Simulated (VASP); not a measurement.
**NaYS2 (space group R-3m): computed properties**

The numbers are results of PBEsol GGA, VASP's PBE PAW potentials (set 64) (plane waves; VASP 6.6.1), not measurements.

```yaml
space_group: R-3m (166)
cell: a = b = 3.938 Å, c = 19.701 Å, α = β = 90.00°, γ = 120.00°
volume_per_atom: 22.04 Å³/atom
band gap (over mesh and band path): 2.15 eV
smallest direct gap (over mesh and band path): 2.98 eV
band_edge_character: indirect, Γ to F
density: 3.31 g/cm³
```

```
CELL_PARAMETERS angstrom
      1.96876     1.13666     6.56690
     -1.96876     1.13666     6.56690
      0.00000    -2.27333     6.56690
ATOMIC_POSITIONS crystal
  Na 0.00000 0.00000 0.00000
  Y  0.50000 0.50000 0.50000
  S  0.24264 0.24264 0.24264
  S  0.75736 0.75736 0.75736
```

The structure comes from a computed database's NaYS2 entry (R-3m); how it stands against other phases isn't given here. It was relaxed first. Symmetry was kept, so distortions that lower it aren't found.
